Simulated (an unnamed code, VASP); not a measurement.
## SiB4 in VASP and in the unnamed code

```
CELL_PARAMETERS angstrom
3.70438 0.00000 0.00000
-1.85219 3.20809 0.00000
0.00000 0.00000 3.24144
ATOMIC_POSITIONS crystal
Si 0.00000 0.00000 0.00000
B 0.50000 0.00000 0.00000
B 0.00000 0.50000 0.00000
B 0.50000 0.50000 0.00000
B 0.00000 0.00000 0.50000
```

Alike in both runs: task relaxation of cell and atoms; functional PBE; k mesh 6 × 6 × 6; occupations gaussian, width 0.1 eV; no spin polarisation.

|  | VASP | unnamed code |
| --- | --- | --- |
| version | VASP 6.6.1 | unnamed code |
| potentials or method | VASP PAW PBE potentials, release 64 (Si, B) | scalar-relativistic, plane waves, PAW |
| plane-wave cutoff (eV) | 600 | 420 |
| valence electrons in the cell | 16 | 16 |

|  | VASP | unnamed code | unnamed code less VASP |
| --- | --- | --- | --- |
| gap on the k mesh at the Fermi level, each at its own relaxed structure (eV) | none | none | - |
| relaxed volume (Å³/atom) | 11.14 | 11.15 | +0.013 |
| relaxed cell length with the largest relative difference (Å) | 4.004 | 4.006 | +0.0020 |
| energy change over the relaxation (meV/atom) | -881 | -888 | -7.5 |

A gap of «none» marks a metal or a gap that the smearing closes.

Caveats: the volume moved by over 15 % (VASP).

How long it took:

|  | VASP | unnamed code |
| --- | --- | --- |
| wall time | not given | 13 s |
| run on | 1 core | 1 thread |
| processor | Intel Xeon 6975P-C (Granite Rapids) | Arm Neoverse V2 |
| launch command | `mpirun -np 1 vasp_std > vasp.out` | `dft run input.yaml --threads 1 --pin off --max-ram 2048MiB --backend cpu --events-out ev --progress --plain --runs-dir out` |

Each time is that of a single run on a host shared with other jobs, which can slow it. The unnamed code's time covers its whole relaxation, of 10 steps. The unnamed code was a development build.
